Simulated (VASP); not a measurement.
Method: vdW-DF-cx, VASP's PBE PAW potentials (set 64) (plane waves; VASP).

Input for VASP

### INCAR
```
# general
SYSTEM    =  GdN
PREC      =  Accurate
ENCUT     =  520
LREAL     =  F
LASPH     =  T   # aspherical one-centre terms

# electronic loop
EDIFF     =  1E-7   # SCF stop (eV)
NELM      =  100   # most electronic steps
ALGO      =  Normal   # blocked Davidson
LMAXMIX   =  6

# smearing
ISMEAR    =  1
SIGMA     =  0.1   # width (eV)

# functional
GGA       =  CX
LUSE_VDW  =  T
AGGAC     =  0.0

# ions
ISIF      =  2   # forces and stress, cell fixed

# output
LWAVE     =  F
LCHARG    =  F
```

**KPOINTS**
```
Regular mesh
0
G
  13 13 13
0 0 0
```

File POSCAR:
```
GdN
1
    0.0000000000     2.4433689374     2.4433689374
    2.4433689374     0.0000000000     2.4433689374
    2.4433689374     2.4433689374     0.0000000000
Gd N
1 1
Direct
  0.0000000000   0.0000000000   0.0000000000
  0.5000000000   0.5000000000   0.5000000000
```

POTCAR, in this order: Gd_3 N (PBE.64 set). Program: vasp_std.

### Question
What will the output report for the number of irreducible k-points (NKPTS), largest plane-wave count, number of space-group operations, FFT grid (NGX, NGY, NGZ)?

### Answer

The number of irreducible k-points (NKPTS) is 84 and the largest plane-wave count is 801. The number of space-group operations is 48. The FFT grid (NGX, NGY, NGZ) is 28 × 28 × 28.

The compound is GdN in the rock salt structure. This cell is one point of a volume scan, at 0.97 of the reference volume. The 4f electrons are frozen in the core of the lanthanide potential, so 4f levels, which can set the real gap, and their magnetism are missing.
